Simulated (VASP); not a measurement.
```
CELL_PARAMETERS angstrom
      0.00000     2.23000     2.23000
      2.23000     0.00000     2.23000
      2.23000     2.23000     0.00000
ATOMIC_POSITIONS crystal
  Ta 0.00000 0.00000 0.00000
  C  0.50000 0.50000 0.50000
```

The base run (VASP): PBE GGA, plane waves, VASP's PBE PAW potentials (set 64). Settings: 520 eV cut-off, 13×13×13 Γ-centred mesh, first-order Methfessel-Paxton smearing of 0.10 eV, potentials Ta_pv C.

One setting is varied; ΔE counts from the most expensive setting. The base run took about 10 core-seconds. Times come from single runs on busy shared machines, so they are rough: good to a factor of about 2.

At 300 eV a large Pulay error gives the pressure the wrong sign. From 450 eV up the pressure changes little, and not steadily. VASP corrects total energies for the free atoms' kinetic energy error at each cut-off, so ΔE needn't fall as the cut-off rises, and its small size at 300 eV is no sign of a converged basis.

```
setting      cost over the base run  electronic steps  ΔE (meV/atom)  pressure (GPa)
-----------  ----------------------  ----------------  -------------  --------------
ENCUT = 300    within a factor of 2                13           -2.3           -3.65
ENCUT = 500    within a factor of 2                13            2.7            4.12
ENCUT = 450    within a factor of 2                13            1.7            3.93
ENCUT = 550    within a factor of 2                13            2.7            4.10
base run                  reference                13            2.8            4.13
ENCUT = 600    within a factor of 2                13            2.1            4.04
ENCUT = 650    within a factor of 2                13            1.4            4.01
ENCUT = 800    within a factor of 2                13            0.0            4.07
```

Left out are runs that failed, have no time on record or changed the cell.

The compound is TaC in the rock salt structure. The cell was not relaxed at this level.
